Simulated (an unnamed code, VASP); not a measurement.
**TlCdH3 (perovskite type (invented)): VASP beside the unnamed code**

One calculation is typed for both programs; each brings its own data sets. How far apart do they land? The cell is generated by rule, not measured, and may not be a known phase. The cell is taken from a series of runs on this material, whose earlier steps may have relaxed, scaled, displaced or heated it; both programs get it as it stands.

Main program and level: unnamed code; plane waves, with VASP 6.6.1 beside it; LDA.

## 1. The structure

The structure is cubic, space group Pm-3m (No. 221). The conventional cell has a = 4.034 Å, b = 4.034 Å, c = 4.034 Å, α = 90.00°, β = 90.00°, γ = 90.00°. Tl has 12 H at 2.85 Å nearest. Nearest to Cd lie 6 H at 2.02 Å. Nearest to H lie 2 Cd at 2.02 Å. Farther neighbours are not listed.

## 2. VASP: relaxation of cell and atoms, LDA

The relaxed volume is the usual yardstick between codes: in a stiff, nearly cubic crystal its relative difference is about their pressure difference at one cell divided by the bulk modulus.

Lines of VASP's logs that name or quote its potential files are left out.

File INCAR:

```
PREC     = Accurate       # precision mode
ENCUT    = 600            # plane-wave cutoff, eV
EDIFF    = 1E-6           # SCF threshold, eV
ISMEAR   = 0              # smearing method
SIGMA    = 0.1            # smearing width, eV
LREAL    = F              # projectors in reciprocal space
LASPH    = T              # aspherical terms in the spheres
NELM     = 100            # most SCF steps
ALGO     = Fast           # electronic algorithm
ISIF     = 3              # what is computed and relaxed
LWAVE    = F              # write WAVECAR
LCHARG   = F              # write CHGCAR
GGA      = CA             # functional
IBRION   = 2              # ionic algorithm
NSW      = 100            # ionic steps
EDIFFG   = -0.005         # ionic threshold
```

File POSCAR:

```
TlCdH3
1.0
    4.0341432199      0.0000000000      0.0000000000
    0.0000000000      4.0341432199      0.0000000000
    0.0000000000      0.0000000000      4.0341432199
Tl Cd H
1 1 3
Direct
    0.0000000000      0.0000000000      0.0000000000
    0.5000000000      0.5000000000      0.5000000000
    0.5000000000      0.5000000000      0.0000000000
    0.5000000000      0.0000000000      0.5000000000
    0.0000000000      0.5000000000      0.5000000000
```

File KPOINTS:

```
regular mesh
0
Gamma
  10 10 10
```

PAW data sets: Tl_d, Cd and H (LDA family, release 64).

Command:

```
$ mpirun -np 1 vasp_std > vasp.out
```

Numbers of over 12 decimals in the logs are rounded to 6 here.

The program printed:

```text
[banner, memory and clock lines left out]
POSCAR found type information on POSCAR TlCdH
 POSCAR found :  3 types and       5 ions
 LDA part: xc-table for (Slater(with rela. corr.)+CA(PZ))
 , standard interpolation
 POSCAR, INCAR and KPOINTS ok, starting setup
 FFT: planning ... GRIDC
 FFT: planning ... GRID_SOFT
 FFT: planning ... GRID
 WAVECAR not read
 entering main loop
N       E                     dE             d eps       ncg     rms          rms(c)
DAV:   1     0.167280793651E+03    0.16728E+03   -0.15648E+04  2024   0.162E+03
DAV:   2    -0.941764259449E+01   -0.17670E+03   -0.17309E+03  2086   0.352E+02
DAV:   3    -0.142580441631E+02   -0.48404E+01   -0.48009E+01  2264   0.609E+01
DAV:   4    -0.142808268597E+02   -0.22783E-01   -0.22773E-01  2142   0.376E+00
DAV:   5    -0.142809990153E+02   -0.17216E-03   -0.17215E-03  2162   0.361E-01    0.867E+00
RMM:   6    -0.135055960270E+02    0.77540E+00   -0.10689E+00  2016   0.717E+00    0.647E+00
RMM:   7    -0.133569591093E+02    0.14864E+00   -0.48656E-01  2016   0.331E+00    0.163E+00
RMM:   8    -0.133566064157E+02    0.35269E-03   -0.19947E-02  2016   0.114E+00    0.642E-01
RMM:   9    -0.133565956671E+02    0.10749E-04   -0.17030E-03  2016   0.385E-01    0.646E-02
RMM:  10    -0.133565799492E+02    0.15718E-04   -0.44662E-04  2016   0.182E-01    0.340E-02
RMM:  11    -0.133565779755E+02    0.19737E-05   -0.51025E-05  1993   0.623E-02    0.808E-03
RMM:  12    -0.133565783860E+02   -0.41045E-06   -0.68204E-06  1555   0.162E-02
   1 F= -.13356578E+02 E0= -.13354554E+02  d E =-.133566E+02
       N       E                     dE             d eps       ncg     rms          rms(c)
DAV:   1    -0.133645568574E+02   -0.79789E-02   -0.15187E-01  2106   0.456E+00    0.586E-01
RMM:   2    -0.133578316316E+02    0.67252E-02   -0.17789E-02  2016   0.135E+00    0.202E-01
RMM:   3    -0.133572014831E+02    0.63015E-03   -0.24924E-03  2016   0.385E-01    0.158E-01
RMM:   4    -0.133571419251E+02    0.59558E-04   -0.21360E-04  2016   0.152E-01    0.477E-02
RMM:   5    -0.133571392238E+02    0.27013E-05   -0.74915E-05  2017   0.713E-02    0.198E-02
RMM:   6    -0.133571391025E+02    0.12130E-06   -0.19980E-05  2012   0.470E-02    0.828E-03
RMM:   7    -0.133571390086E+02    0.93919E-07   -0.41147E-06  1359   0.173E-02
   2 F= -.13357139E+02 E0= -.13355070E+02  d E =-.560623E-03
       N       E                     dE             d eps       ncg     rms          rms(c)
DAV:   1    -0.133586662973E+02   -0.15272E-02   -0.29858E-02  2042   0.203E+00    0.259E-01
RMM:   2    -0.133573534970E+02    0.13128E-02   -0.34521E-03  2016   0.596E-01    0.907E-02
RMM:   3    -0.133572293733E+02    0.12412E-03   -0.48586E-04  2016   0.170E-01    0.711E-02
RMM:   4    -0.133572174935E+02    0.11880E-04   -0.42029E-05  2016   0.674E-02    0.214E-02
RMM:   5    -0.133572169597E+02    0.53375E-06   -0.14930E-05  1812   0.319E-02    0.865E-03
RMM:   6    -0.133572169281E+02    0.31597E-07   -0.40441E-06  1399   0.211E-02
   3 F= -.13357217E+02 E0= -.13355130E+02  d E =-.638542E-03
[... lines that VASP prints between these steps are left out, but for these:]
 reached required accuracy - stopping structural energy minimisation
```

Parts of OUTCAR (step 2):

```text
 ion  position               nearest neighbor table
   1  0.000  0.000  0.000-   2 3.49   2 3.49   2 3.49   2 3.49   2 3.49   2 3.49   2 3.49   2 3.49

   2  0.500  0.500  0.500-   3 2.02   4 2.02   5 2.02   3 2.02   4 2.02   5 2.02   1 3.49   1 3.49
                             1 3.49   1 3.49   1 3.49   1 3.49   1 3.49   1 3.49
   3  0.500  0.500  0.000-   2 2.02   2 2.02
   4  0.500  0.000  0.500-   2 2.02   2 2.02
   5  0.000  0.500  0.500-   2 2.02   2 2.02

----------------------------------------------------------------------------------------

  volume of cell :      65.6529

  direct lattice vectors                    reciprocal lattice vectors
     4.034143220  0.000000000  0.000000000     0.247884110  0.000000000  0.000000000
     0.000000000  4.034143220  0.000000000     0.000000000  0.247884110  0.000000000
     0.000000000  0.000000000  4.034143220     0.000000000  0.000000000  0.247884110

 Following reciprocal coordinates:
            Coordinates               Weight
  0.000000  0.000000  0.000000      1.000000
  0.100000  0.000000  0.000000      6.000000
  0.200000  0.000000  0.000000      6.000000
  0.300000  0.000000  0.000000      6.000000
  0.400000  0.000000  0.000000      6.000000
  0.500000  0.000000  0.000000      3.000000
  0.100000  0.100000  0.000000     12.000000
  0.200000  0.100000  0.000000     24.000000
  0.300000  0.100000  0.000000     24.000000
  0.400000  0.100000  0.000000     24.000000
  0.500000  0.100000  0.000000     12.000000
  0.200000  0.200000  0.000000     12.000000
  0.300000  0.200000  0.000000     24.000000
  0.400000  0.200000  0.000000     24.000000
  0.500000  0.200000  0.000000     12.000000
  0.300000  0.300000  0.000000     12.000000
  0.400000  0.300000  0.000000     24.000000
  0.500000  0.300000  0.000000     12.000000
[...]
2      -7.9727      2.00000
      3      -7.9181      2.00000
      4      -7.8876      2.00000
      5      -7.8814      2.00000
      6      -5.7962      2.00000
      7      -5.5456      2.00000
      8      -5.2637      2.00000
      9      -5.1223      2.00000
     10      -5.0697      2.00000
     11      -4.3263      2.00000
     12      -2.2407      2.00000
     13       1.0652      2.00000
     14       2.4872      2.00000
     15       6.6041      0.00000
     16       7.0572      0.00000
     17       7.0597      0.00000
     18       9.1036      0.00000

 k-point    15 :       0.5000    0.2000    0.0000
  band No.  band energies     occupation
      1      -7.9847      2.00000
      2      -7.9805      2.00000
      3      -7.9230      2.00000
      4      -7.8815      2.00000
      5      -7.8732      2.00000
      6      -5.7928      2.00000
      7      -5.5184      2.00000
      8      -5.2653      2.00000
      9      -5.1262      2.00000
     10      -5.0715      2.00000
     11      -3.6372      2.00000
     12      -3.1081      2.00000
     13       1.2462      2.00000
     14       2.3103      2.00000
     15       6.4273      0.00000
     16       6.9917      0.00000
     17       7.7842      0.00000
     18       8.2644      0.00000

 k-point    16 :       0.3000    0.3000    0.0000
  band No.  band energies     occupation
      1      -8.0014      2.00000
      2      -7.9754      2.00000
      3      -7.9123      2.00000
      4      -7.8974      2.00000
      5      -7.8830      2.00000
      6      -5.7707      2.00000
      7      -5.4557      2.00000
      8      -5.3187      2.00000
      9      -5.1086      2.00000
     10      -5.0701      2.00000
     11      -4.5456      2.00000
     12      -0.8441      2.00000
     13      -0.3193      2.00000
     14       2.2037      2.00000
     15       6.6951      0.00000
     16       6.8152      0.00000
     17       7.1865      0.00000
     18       8.8376      0.00000

 k-point    17 :       0.4000    0.3000    0.0000
  band No.  band energies     occupation
      1      -8.0294      2.00000
      2      -7.9691      2.00000
      3      -7.9232      2.00000
      4      -7.9050      2.00000
      5      -7.8466      2.00000
      6      -5.7431      2.00000
      7      -5.3687      2.00000
      8      -5.3245      2.00000
      9      -5.1057      2.00000
     10      -5.0743      2.00000
     11      -3.8587      2.00000
     12      -1.8154      2.00000
     13      -0.0679      2.00000
     14       1.5298      2.00000
     15       6.4566      0.00000
     16       6.9860      0.00000
     17       7.4950      0.00000
     18       8.9741      0.00000

 [... further k-points ...]

------------------------ aborting loop because EDIFF is reached ----------------------------------------

  FORCE on cell =-STRESS in cart. coord.  units (eV):
  Direction    XX          YY          ZZ          XY          YZ          ZX
  --------------------------------------------------------------------------------------
  augment   131.86152   131.86152   131.86152     0.00000     0.00000     0.00000
  -------------------------------------------------------------------------------------
  Total       -0.0235949     -0.0235949     -0.0235949     -0.0000000     -0.0000000      0.0000000
  in kB       -0.5799031     -0.5799031     -0.5799031     -0.0000000     -0.0000000      0.0000000
  external PRESSURE =      -0.5799031 kB  Pullay stress =       0.0000000 kB

 VOLUME and BASIS-vectors are now :
 -----------------------------------------------------------------------------
  energy-cutoff  :      600.00
  volume of cell :       65.19
      direct lattice vectors                 reciprocal lattice vectors
     4.024614361 -0.000000000 -0.000000000     0.248471011 -0.000000000  0.000000000
     0.000000000  4.024614361 -0.000000000     0.000000000  0.248471011  0.000000000
    -0.000000000  0.000000000  4.024614361     0.000000000  0.000000000  0.248471011

 POSITION                                       TOTAL-FORCE (eV/Angst)
 -----------------------------------------------------------------------------------
      0.00000      0.00000      0.00000         0.000000      0.000000      0.000000
      2.01231      2.01231      2.01231        -0.000000      0.000000      0.000000
      2.01231      2.01231     -0.00000         0.000000      0.000000      0.000000
      2.01231     -0.00000      2.01231         0.000000      0.000000      0.000000
     -0.00000      2.01231      2.01231         0.000000      0.000000      0.000000
 -----------------------------------------------------------------------------------
    total drift:                                0.000000      0.000000     -0.000000

  FREE ENERGIE OF THE ION-ELECTRON SYSTEM (eV)
  ---------------------------------------------------
  free  energy   TOTEN  =       -13.3572169281 eV

  energy  without entropy=      -13.3530429186  energy(sigma->0) =      -13.35512992

 reached required accuracy - stopping structural energy minimisation

[... 7 further parts left out ...]
```

CONTCAR:

```
TlCdH3
   1.00000000000000
     4.0246143614886805   -0.0000000000000000   -0.0000000000000000
     0.0000000000000000    4.0246143614886805   -0.0000000000000000
    -0.0000000000000000    0.0000000000000000    4.0246143614886805
  Tl              Cd              H
     1     1     3
Direct
     0.0000000000000000    0.0000000000000000    0.0000000000000000
     0.5000000000000000    0.5000000000000000    0.5000000000000000
     0.5000000000000000    0.5000000000000000    0.0000000000000000
     0.5000000000000000    0.0000000000000000    0.5000000000000000
     0.0000000000000000    0.5000000000000000    0.5000000000000000
```

(Continued in part 2 of 2.)

[Lines on the potential files, build, host, timing and source positions are cut from VASP's logs without a mark.]

[Logs are printed without paths, hosts, clocks, repeated set-up lines and the standing remarks that a program may print on its own settings, such as how far it seeks lower states.]

[Hosts, paths, dates, database ids (printed as entryN), source tags and the programs' standing remarks are cut or masked in the printed files.]

[VASP runs that did not converge can be left out without a line of their own.]
